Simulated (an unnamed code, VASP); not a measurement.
**Na5BP2O9 (borophosphate glass) in two plane-wave programs**

One calculation is typed for both programs; each brings its own data sets. How far apart do they land? Of the first pair: The structure shown is the start of the unnamed-code relaxation below; VASP solves that cell, so the two are compared at the walk's first step.

Main program and level: unnamed code; plane waves, with VASP 6.6.1 beside it; PBE.

### Step 1. Starting point

The cell holds 34 atoms: 4 P, 2 B, 10 Na and 18 O. Cell: a = 7.719 Å, b = 7.719 Å, c = 7.719 Å, α = 90.0°, β = 90.0°, γ = 90.0°. As first built, before any earlier steps moved the atoms or strained the cell (in the runner's words): kind borophosphate glass; units_of_the_quenched_model {'P2O5': 2, 'B2O3': 1, 'Na2O': 5}; melt_K 3000; rate_K_ps 100; atoms 34.

### Step 2. The unnamed code: relaxation, PBE

The unnamed code runs on its PAW soft_1 files.

The two programs are compared at the cell with which this relaxation starts, whose forces are those of its first step.

The input, input.yaml:

```yaml
crystal:
  lattice:
    - [7.7194, 0.0, 0.0]
    - [0.0, 7.7194, 0.0]
    - [0.0, 0.0, 7.7194]
  atoms:
    - { symbol: P, position: [0.204427, 0.917719, 0.153396] }
    - { symbol: P, position: [0.00367, 0.054425, 0.711215] }
    - { symbol: P, position: [0.720828, 0.538929, 0.754865] }
    - { symbol: P, position: [0.337656, 0.406713, 0.114904] }
    - { symbol: B, position: [0.032497, 0.211635, 0.056692] }
    - { symbol: B, position: [0.7851, 0.465715, 0.120264] }
    - { symbol: Na, position: [0.997762, 0.313223, 0.418834] }
    - { symbol: Na, position: [0.593778, 0.811236, 0.059977] }
    - { symbol: Na, position: [0.27381, 0.431767, 0.648738] }
    - { symbol: Na, position: [0.485707, 0.64367, 0.43334] }
    - { symbol: Na, position: [0.054596, 0.641837, 0.436274] }
    - { symbol: Na, position: [0.6136, 0.245238, 0.419634] }
    - { symbol: Na, position: [0.793406, 0.833314, 0.42125] }
    - { symbol: Na, position: [0.373841, 0.90403, 0.657504] }
    - { symbol: Na, position: [0.568905, 0.120004, 0.85062] }
    - { symbol: Na, position: [0.100391, 0.617978, 0.878374] }
    - { symbol: O, position: [0.895517, 0.491337, 0.666766] }
    - { symbol: O, position: [0.162208, 0.150654, 0.634725] }
    - { symbol: O, position: [0.097467, 0.089325, 0.188077] }
    - { symbol: O, position: [0.837672, 0.096582, 0.604562] }
    - { symbol: O, position: [0.068913, 0.769029, 0.14668] }
    - { symbol: O, position: [0.891537, 0.318861, 0.124221] }
    - { symbol: O, position: [0.49307, 0.280223, 0.117217] }
    - { symbol: O, position: [0.386566, 0.576572, 0.020991] }
    - { symbol: O, position: [0.655057, 0.720588, 0.69768] }
    - { symbol: O, position: [0.277987, 0.444623, 0.304024] }
    - { symbol: O, position: [0.580116, 0.404322, 0.705622] }
    - { symbol: O, position: [0.303989, 0.944656, 0.98093] }
    - { symbol: O, position: [0.976354, 0.113254, 0.904171] }
    - { symbol: O, position: [0.332732, 0.884691, 0.304957] }
    - { symbol: O, position: [0.179624, 0.326209, 0.01279] }
    - { symbol: O, position: [0.753936, 0.537661, 0.956384] }
    - { symbol: O, position: [0.039042, 0.856852, 0.694087] }
    - { symbol: O, position: [0.73144, 0.546811, 0.270978] }
  symmetry: { detect: false }
kpoints:
  mp_grid: { grid: [2, 2, 2] }
scf:
  occupations: { method: fermi_dirac, width: 0.05 }
hamiltonian:
  xc: pbe
  pseudopotentials: { kind: paw, paw: { folder: soft_1 } }
output:
  forces: true
  stress: true
relax:
  f_tol: 0.04
  max_steps: 100
  escape_saddle: false
  cell: { stress_tol: 0.4, fix: [] }
```

Command:

```
dft run input.yaml --threads 4 --pin off --max-ram 14336MiB --backend cpu --events-out ev --progress --plain --runs-dir out
```

Numbers of over 12 decimals in the logs are rounded to 6 here.

Log:

```text
Engine: dft, aarch64-unknown-linux-gnu
Pseudopotentials: kind: paw
Pseudopotential: P, paw, valence charge 5, recommended cutoff 420 eV (normal), soft_1/P.paw
Pseudopotential: B, paw, valence charge 3, recommended cutoff 420 eV (normal), soft_1/B.paw
Pseudopotential: Na, paw, valence charge 9, recommended cutoff 420 eV (normal), soft_1/Na.paw
Pseudopotential: O, paw, valence charge 6, recommended cutoff 420 eV (normal), soft_1/O.paw
Functional definition: PBE
  parameter kappa = 0.804
  parameter beta = 0.066725
  exchange = pbe_x(kappa = kappa, mu = beta*pi^2/3)
  correlation = pbe_c(beta = beta)
Crystal: 34 atoms, lattice volume = 459.992 Å³
Basis set: ecut = 420 eV, 9045 PW (Γ), exchange–correlation on 108×108×108 points (8 copies of the dense FFT grid, shifted against one another)
Bands: 146, of which v1, the nominal top of the filled ones, is band 112 counted from 1 (111 counted from 0)
Symmetry: 1 space group operations
k-points: 8
Non-local potential: P, projectors of the file, l = 0: 2, l = 1: 2, l = 2: 1
Non-local potential: B, projectors of the file, l = 0: 2, l = 1: 2, l = 2: 1
Non-local potential: Na, projectors of the file, l = 0: 3, l = 1: 2, l = 2: 1
Non-local potential: O, projectors of the file, l = 0: 2, l = 1: 2, l = 2: 1
PAW form: soft (Blöchl's): semilocal exchange-correlation on the pseudo side does not see the compensation charge
PAW one-centre angular grid: P, 110 points (default); XC on 64 Gauss nodes
PAW one-centre angular grid: B, 110 points (default); XC on 64 Gauss nodes
PAW one-centre angular grid: Na, 110 points (default); XC on 64 Gauss nodes
PAW one-centre angular grid: O, 110 points (default); XC on 64 Gauss nodes
Initial density: superposition of atomic densities (chi_scale 0.1, normalization cell, long waves 11 % of neutral atoms (reshape's long-wave potential 1.11 eV rms, cloud 2.32 Å wide))
Initial wavefunctions: pseudopotential atomic-orbital guess
Functional: x = pbe(κ = 0.804, μ = 0.219515), c = pbe(β = 0.066725)
SCF iter   1: F=—  HF=-28458.982437 eV  |F-HF|=—  |Δ(HF+E_count)|=         —  Δρ=1.11e-1  dr2=1.25e2  ethr=3.10e-3  ⟨swp⟩=6.0  Hψ=4761  notcnv=0  defer=155
preconditioner: auto → LDOS  [metal: Δε(μ)=0.048 eV  Ē_g=13.547 eV  σ=0.050 eV  W_gap=0.23  n_scr=92 (ndim 8)  ℏωp=20.6 eV  f_vac=0.024  D(μ)=14.10/eV (n_scr^D=92)  β→1.0]
SCF iter   2: F=—  HF=-28444.057792 eV  |F-HF|=—  |Δ(HF+E_count)|=    1.49e1  Δρ=7.80e-2  dr2=2.27e1  ethr=3.10e-3  ⟨swp⟩=5.4  Hψ=3247  notcnv=0  defer=200
preconditioner: auto → Resta (q_TF=auto, 2.420 Å⁻¹)  ε∞=2.7  [insulator: Δε(μ)=1.718 eV  Ē_g=19.111 eV  σ=0.050 eV  W_gap=1.00  n_scr=92 (ndim 8)  ℏωp=24.7 eV  f_vac=0.149  D(μ)=0.00/eV (n_scr^D=0)  ε∞_Penn≈2.7  vacuum switching on, ρ_ref=2.6e-2 e/Å³  β→0.5]
SCF iter   3: F=—  HF=-28436.291649 eV  |F-HF|=—  |Δ(HF+E_count)|=    7.77e0  Δρ=3.68e-2  dr2=4.69e0  ethr=3.10e-3  ⟨swp⟩=3.9  Hψ=3406  notcnv=0  defer=233
SCF iter   4: F=—  HF=-28435.281952 eV  |F-HF|=—  |Δ(HF+E_count)|=    1.01e0  Δρ=1.14e-2  dr2=5.57e-1  ethr=2.09e-3  ⟨swp⟩=2.5  Hψ=1959  notcnv=0  defer=234
SCF iter   5: F=—  HF=-28435.283161 eV  |F-HF|=—  |Δ(HF+E_count)|=   1.21e-3  Δρ=4.51e-3  dr2=7.56e-2  ethr=2.49e-4  ⟨swp⟩=3.5  Hψ=1718  notcnv=0  defer=234
SCF iter   6: F=—  HF=-28435.286131 eV  |F-HF|=—  |Δ(HF+E_count)|=   2.97e-3  Δρ=2.82e-3  dr2=3.33e-2  ethr=3.37e-5  ⟨swp⟩=2.5  Hψ=1876  notcnv=0  defer=233
SCF iter   7: F=—  HF=-28435.279662 eV  |F-HF|=—  |Δ(HF+E_count)|=   6.47e-3  Δρ=7.21e-4  dr2=2.13e-3  ethr=1.49e-5  ⟨swp⟩=2.1  Hψ=1482  notcnv=0  defer=233
SCF iter   8: F=—  HF=-28435.279669 eV  |F-HF|=—  |Δ(HF+E_count)|=   6.67e-6  Δρ=3.30e-4  dr2=3.94e-4  ethr=9.52e-7  ⟨swp⟩=3.0  Hψ=1595  notcnv=0  defer=233
SCF iter   9: F=—  HF=-28435.279660 eV  |F-HF|=—  |Δ(HF+E_count)|=   9.10e-6  Δρ=8.88e-5  dr2=2.79e-5  ethr=1.76e-7  ⟨swp⟩=2.4  Hψ=1426  notcnv=0  defer=233
SCF iter  10: F=—  HF=-28435.280009 eV  |F-HF|=—  |Δ(HF+E_count)|=   3.49e-4  Δρ=2.69e-5  dr2=2.77e-6  ethr=1.25e-8  ⟨swp⟩=3.0  Hψ=1917  notcnv=0  defer=233
SCF iter  11: F=—  HF=-28435.280009 eV  |F-HF|=—  |Δ(HF+E_count)|=   4.92e-7  Δρ=1.38e-5  dr2=7.08e-7  ethr=1.24e-9  ⟨swp⟩=3.0  Hψ=1585  notcnv=0  defer=233
SCF iter  12: F=-28435.280009 eV  HF=-28435.280009 eV  |F-HF|=2.91e-10  |Δ(HF+E_count)|=   1.28e-9  Δρ=3.26e-6  dr2=4.52e-8  ethr=4.46e-11  ⟨swp⟩=4.1  Hψ=4421  notcnv=0
SCF 1 converged in 12 iterations: F = -28435.280009 eV  dr2 = 4.52e-8
  greatest PAW one-centre occupation: 0.999 electrons in one spin orbital (limit 2), on the Na atom at site 14 (counted from 0), in its partial waves of l = 0
relax step   1: F+E_penalty+E_count = -28435.28000948 eV  Δ(F+E_penalty+E_count) = +0.000e0 eV  max|allowed force component| = 2.010e0 eV/Å  Δτ_max = 0.0000 Å  P = -2.561 GPa  Ω = 459.992 Å³  (12 SCF iters, dr2 threshold 1.00e-7 eV, accepted)
[...]
relax step  38: F+E_penalty+E_count = -28441.87966480 eV  Δ(F+E_penalty+E_count) = -3.385e-4 eV  max|allowed force component| = 1.718e-2 eV/Å  Δτ_max = 0.0092 Å  P = -0.002 GPa  Ω = 458.336 Å³  energy of the carried Pulay correction = -1.460e-2 eV  (8 SCF iters, accepted)
[...]
relax step  39: F+E_penalty+E_count = -28441.90450696 eV  Δ(F+E_penalty+E_count) = -2.484e-2 eV  max|allowed force component| = 1.617e-2 eV/Å  Δτ_max = 0.0000 Å  P = +0.093 GPa  Ω = 458.336 Å³  stress off target by 2.41e-1 GPa  SCF on the basis re-selected at this cell (its energy is not comparable with the rows above)  (5 SCF iters)
basis re-selected at this cell: Δ(F+E_penalty+E_count) = -2.484e-2 eV, ΔP = +0.095 GPa vs the last step (what re-selecting the basis moved, of the pressure what is left beyond the Pulay correction that the steps carried, after the strain that the cell walked since its last selection, with what the two solves' SCF thresholds leave and, on support functions, any second-order correction that the steps lacked; it is no m [...]
SCF converged after 5 iterations
Free energy (F): -28441.904507 eV
Harris-Foulkes:  -28441.904507 eV  (|F-HF|=1.54e-8)
Internal energy: -28441.904507 eV  (E = F + TS)
E sigma→0 (E₀):  -28441.904507 eV
Fermi energy:    4.827809 eV
--- Per-component energies (eV) ---
  E_band       = -2621.962735
  E_kinetic    = 4616.773345
  E_local      = -23266.006989  (includes V_loc(G=0)·N_el)
  E_nonlocal   = 3860.242527
  E_hartree    = 8221.932787
  E_xc         = -2037.493262
  E_vxc        = -2469.017617  (∫ρ·V_xc dr)
  E_paw        = -8255.119727  (= ΣΔE_a)
  E_vpaw       = -1807.834684  (= ΣTr[D̂ρ^β])
  E_aug_tail   = 0.014291  (compensation charges beyond the density's cutoff)
  E_ewald      = -11582.247479
  E_smearing   = -0.000000  (= −TS)
  E_closure    = -0.000000  (closes the sum)
  Σ components = -28441.904507   (vs F -28441.904507, Δ=0.00e0)
--- Forces (eV/Å), atoms counted from 1 ---
  atom   1  P     -0.00199031     0.00433512     0.00308746
  atom   2  P      0.01076153     0.00249534     0.00497344
  atom   3  P     -0.00383378    -0.00332497     0.00204843
  atom   4  P     -0.00417218    -0.00408855    -0.00219401
  atom   5  B     -0.01608215     0.00832628    -0.00919256
  atom   6  B      0.00339675    -0.01617013     0.00437526
  atom   7  Na     0.00277245    -0.00378315     0.00308882
  atom   8  Na    -0.00402827     0.00504592    -0.00190462
  atom   9  Na     0.00227093    -0.01241364    -0.00637540
  atom  10  Na    -0.00163394    -0.00029432     0.00081581
  atom  11  Na     0.00512893    -0.00164159    -0.00255786
  atom  12  Na    -0.00593186     0.00367507     0.00774881
  atom  13  Na    -0.00249089     0.00267913     0.00041417
  atom  14  Na    -0.00110820     0.00104112     0.00035648
  atom  15  Na     0.00490006     0.00100232    -0.00488513
  atom  16  Na     0.00144890     0.00283132    -0.00062771
  atom  17  O      0.00379085     0.00146522    -0.00625973
  atom  18  O     -0.00639030     0.00476127    -0.00016362
  atom  19  O      0.00033185    -0.00026900     0.00380424
  atom  20  O      0.00003819    -0.00193662    -0.00332992
  atom  21  O      0.00040191    -0.00336093    -0.00049946
  atom  22  O      0.00761154     0.00478524     0.00067204
  atom  23  O     -0.00131277    -0.00473131     0.00187094
  atom  24  O     -0.00663790     0.00362917     0.00017328
  atom  25  O      0.00019510    -0.00088665    -0.00053610
  atom  26  O      0.00234328     0.00683979     0.00055017
  atom  27  O      0.00236320     0.00705357    -0.00074495
  atom  28  O      0.00071053    -0.00271808     0.00297900
  atom  29  O     -0.00278766     0.00716529    -0.00585237
  atom  30  O      0.00369542    -0.00493180    -0.00305711
  atom  31  O      0.00872002     0.00144703     0.00577926
  atom  32  O     -0.00577225     0.00478129     0.00165517
  atom  33  O     -0.00116572    -0.01308819     0.00410092
  atom  34  O      0.00445316     0.00026587    -0.00034211
  max |Σ_I F_I| component: 2.90e-5 eV/Å
--- Stress (GPa, compression-positive) ---
       -0.013430       0.023214      -0.007960
        0.023215       0.209866       0.068865
       -0.007962       0.068866       0.082627
  P = ⅓ Tr σ = 0.0930 GPa (0.930 kbar)
--- Relaxed structure (37 steps of the walk, 34 accepted, 2 SCFs on fresh bases) ---
  F+E_penalty+E_count = -28441.90450696 eV   max|allowed force component| = 1.617e-2 eV/Å   (the final SCF, on the basis selected at the relaxed cell)
  cell:  # Å, volume = 458.3358 Å³
    - [6.819800, 0.508675, -0.249230]
    - [0.508675, 8.524348, 0.481892]
    - [-0.249230, 0.481892, 7.957951]
  atoms:
    - { symbol: P, position: [0.345006, 0.940071, 0.243330] }
    - { symbol: P, position: [0.00771417, 0.079171, 0.723319] }
    - { symbol: P, position: [0.692046, 0.556175, 0.687549] }
    - { symbol: P, position: [0.295664, 0.401435, 0.107937] }
    - { symbol: B, position: [0.062898, 0.175235, 0.057616] }
    - { symbol: B, position: [0.823684, 0.439439, 0.033100] }
    - { symbol: Na, position: [0.989896, 0.248411, 0.392609] }
    - { symbol: Na, position: [0.474643, 0.705751, -0.011918] }
    - { symbol: Na, position: [0.158622, 0.430658, 0.739439] }
    - { symbol: Na, position: [0.564771, 0.546669, 0.329735] }
    - { symbol: Na, position: [0.034978, 0.622147, 0.307037] }
    - { symbol: Na, position: [0.459084, 0.225041, 0.517625] }
    - { symbol: Na, position: [0.761900, 0.892250, 0.536016] }
    - { symbol: Na, position: [0.332218, 0.815192, 0.590443] }
    - { symbol: Na, position: [0.624056, 0.151874, 0.994407] }
    - { symbol: Na, position: [-0.059517, 0.751210, 0.927592] }
    - { symbol: O, position: [0.843515, 0.565009, 0.550105] }
    - { symbol: O, position: [0.167161, 0.177319, 0.659164] }
    - { symbol: O, position: [0.132862, 0.053874, 0.207297] }
    - { symbol: O, position: [0.804800, 0.137808, 0.622620] }
    - { symbol: O, position: [0.292845, 0.771018, 0.300276] }
    - { symbol: O, position: [0.900988, 0.285388, 0.111336] }
    - { symbol: O, position: [0.520945, 0.372510, 0.117436] }
    - { symbol: O, position: [0.212113, 0.558340, -0.00577986] }
    - { symbol: O, position: [0.635392, 0.723802, 0.742223] }
    - { symbol: O, position: [0.229985, 0.393199, 0.290125] }
    - { symbol: O, position: [0.506855, 0.487057, 0.626383] }
    - { symbol: O, position: [0.461343, 0.943224, 1.085298] }
    - { symbol: O, position: [0.981091, 0.089559, 0.920717] }
    - { symbol: O, position: [0.458747, 0.995411, 0.394782] }
    - { symbol: O, position: [0.224479, 0.263034, 0.005272] }
    - { symbol: O, position: [0.806475, 0.442449, 0.848346] }
    - { symbol: O, position: [0.060371, 0.898642, 0.710107] }
    - { symbol: O, position: [0.795571, 0.571311, 0.109202] }
```

It took 6.3 min on 4 threads of Arm Neoverse V1, shared host; peak memory 1.7 GiB.

### Step 3. VASP: single point, PBE, start cell, pair 1

The same cell, functional, mesh and smearing now go to VASP, with its own data sets.

Lines of VASP's logs that name or quote its potential files are left out.

The input, INCAR:

```
SYSTEM = Na5BP2O9
PREC = Accurate
ENCUT = 520
EDIFF = 1E-06
NELM = 120
ISMEAR = -1
SIGMA = 0.05
LREAL = Auto
ALGO = Normal
GGA = PE
NBANDS = 128
LORBIT = 11
LWAVE = .FALSE.
LCHARG = .FALSE.
ISIF = 2
LASPH = .TRUE.
GGA_COMPAT = .FALSE.
EFERMI = MIDGAP
KPAR = 4
```

The input, POSCAR:

```
Na5BP2O9
1.0
    7.7194000000      0.0000000000      0.0000000000
    0.0000000000      7.7194000000      0.0000000000
    0.0000000000      0.0000000000      7.7194000000
P B Na O
4 2 10 18
Direct
    0.2044270280      0.9177189937      0.1533959893
    0.0036699744      0.0544249553      0.7112149908
    0.7208280436      0.5389290618      0.7548650154
    0.3376560354      0.4067129570      0.1149040081
    0.0324969557      0.2116349716      0.0566919709
    0.7851000078      0.4657149519      0.1202640102
    0.9977620022      0.3132230484      0.4188339767
    0.5937780138      0.8112359769      0.0599769412
    0.2738100111      0.4317669767      0.6487379848
    0.4857070498      0.6436699744      0.4333400264
    0.0545959531      0.6418370599      0.4362740628
    0.6136000207      0.2452379719      0.4196340389
    0.7934059642      0.8333139881      0.4212499676
    0.3738409721      0.9040299764      0.6575039511
    0.5689049667      0.1200040159      0.8506199964
    0.1003909630      0.6179779517      0.8783739669
    0.8955170091      0.4913370210      0.6667659404
    0.1622079436      0.1506539368      0.6347249786
    0.0974670311      0.0893249475      0.1880770526
    0.8376719693      0.0965819882      0.6045620126
    0.0689129984      0.7690289401      0.1466800529
    0.8915370366      0.3188610514      0.1242210534
    0.4930700573      0.2802229448      0.1172170117
    0.3865660544      0.5765720134      0.0209910097
    0.6550569992      0.7205879991      0.6976800010
    0.2779870197      0.4446230277      0.3040240174
    0.5801159417      0.4043219680      0.7056219395
    0.3039890406      0.9446560614      0.9809299946
    0.9763539912      0.1132540094      0.9041710496
    0.3327319481      0.8846910382      0.3049569915
    0.1796240640      0.3262090318      0.0127899837
    0.7539360572      0.5376609581      0.9563840454
    0.0390420240      0.8568519574      0.6940869757
    0.7314400083      0.5468110216      0.2709780553
```

The input, KPOINTS:

```
Automatic mesh
0
Gamma
2 2 2
0 0 0
```

PAW data sets: P, B, Na_pv and O (PBE family, release 64).

Command:

```
mpirun -np 4 vasp_std
```

Log:

```text
[banner, memory and clock lines left out]
running    4 mpi-ranks, on    1 nodes
[...]
LDA part: xc-table for (Slater+PW92), standard interpolation
 POSCAR, INCAR and KPOINTS ok, starting setup
[...]
entering main loop
       N       E                     dE             d eps       ncg     rms          rms(c)
DAV:   1     0.264163276197E+04    0.26416E+04   -0.97947E+04  2048   0.179E+03
DAV:   2     0.236282611157E+03   -0.24054E+04   -0.22742E+04  2232   0.491E+02
DAV:   3    -0.205473118547E+03   -0.44176E+03   -0.43038E+03  2200   0.222E+02
DAV:   4    -0.234560992739E+03   -0.29088E+02   -0.28681E+02  2424   0.589E+01
[...]
DAV:  15    -0.205022742313E+03   -0.67110E-05   -0.64910E-05  2600   0.373E-02    0.128E-02
DAV:  16    -0.205022749035E+03   -0.67218E-05   -0.31909E-05  2264   0.226E-02    0.116E-02
DAV:  17    -0.205022748918E+03    0.11658E-06   -0.74002E-06  2448   0.127E-02
   1 F= -.20502275E+03 E0= -.20502275E+03  d E =-.346431E-07
```

Parts of OUTCAR (step 3):

```text
  Total      -10.6589161      0.5929410    -13.9044388      3.4641289     -2.1125122      1.0565449
  in kB      -37.1255581      2.0652443    -48.4298818     12.0657407     -7.3579895      3.6800009
  external PRESSURE =     -27.8300652 kB  Pullay stress =       0.0000000 kB

 POSITION                                       TOTAL-FORCE (eV/Angst)
 -----------------------------------------------------------------------------------
      1.57805      7.08424      1.18412         0.346284     -1.125571     -1.228875
      0.02833      0.42013      5.49015         1.051545     -0.250098     -0.608730
      5.56436      4.16021      5.82710         0.087473     -1.048857     -1.318130
      2.60650      3.13958      0.88699         1.758638      0.639633      0.068157
      0.25086      1.63369      0.43763         0.731276      0.157444     -0.450605
      6.06050      3.59504      0.92837         0.254081     -0.503642      1.240164
      7.70212      2.41789      3.23315         0.031342     -0.967149     -0.193472
      4.58361      6.26226      0.46299        -0.730809     -0.977939     -0.144270
      2.11365      3.33298      5.00787         0.440529     -1.371269      0.567207
      3.74937      4.96875      3.34512         0.153812     -0.590894     -1.070849
      0.42145      4.95460      3.36777         0.187085      0.523525     -0.795775
      4.73662      1.89309      3.23932        -0.038895      0.530490     -0.393392
      6.12462      6.43268      3.25180         0.438988      0.296785      0.473944
      2.88583      6.97857      5.07554        -1.176931      0.267666      0.261398
[...]
-----------------------------------------------------------------------------------
    total drift:                                0.000187      0.004053     -0.012140

  FREE ENERGIE OF THE ION-ELECTRON SYSTEM (eV)
  ---------------------------------------------------
  free  energy   TOTEN  =      -205.0227489181 eV

  energy  without entropy=     -205.0227488835  energy(sigma->0) =     -205.02274890

[... 3 further parts left out ...]
[key lines of the parts left out:]
E-fermi :   2.4701
```

The run ends at a pressure of -2.78 GPa, with forces up to 2.0 eV/Å.

### Step 4. Differences

Known differences besides the potentials themselves: the data sets hold 224 valence electrons in the unnamed code (on its PAW soft_1 files) and 204 in VASP; the cutoff is 420 eV in the unnamed code and 520 eV in VASP (PREC = Accurate, projectors in real space). Total energies have different zeros and are not compared.

Forces on 10 of the 34 atoms, those with the largest forces and the largest differences (eV/Å; atoms numbered as in POSCAR):

```csv
atom,"unnamed code x, y, z","VASP x, y, z"
P1,"0.343, -1.161, -1.265","0.346, -1.126, -1.229"
P3,"0.081, -1.061, -1.401","0.087, -1.049, -1.318"
P4,"1.799, 0.646, 0.077","1.759, 0.640, 0.068"
Na9,"0.439, -1.371, 0.568","0.441, -1.371, 0.567"
O19,"-0.936, 0.779, 1.144","-0.865, 0.671, 1.143"
O26,"-0.477, 0.241, 2.010","-0.464, 0.230, 1.947"
O29,"-1.263, -0.373, -0.384","-1.243, -0.408, -0.514"
O30,"0.880, -0.075, 1.281","0.848, -0.069, 1.247"
O31,"-0.390, 0.584, -1.299","-0.286, 0.642, -1.238"
O32,"-0.179, 1.222, -0.223","-0.205, 1.213, -0.381"
```

The forces differ by 35 meV/Å r.m.s., which is 5.0 % of the r.m.s. force of 0.700 eV/Å (both taken over all components).

[end of part 1 of 2]

[Lines on the potential files, build, host, timing and source positions are cut from VASP's logs without a mark.]

[Logs are printed without paths, hosts, clocks, repeated set-up lines and the standing remarks that a program may print on its own settings, such as how far it seeks lower states.]

[Hosts, paths, dates, database ids (printed as entryN), source tags and the programs' standing remarks are cut or masked in the printed files.]

[VASP runs that did not converge can be left out without a line of their own.]
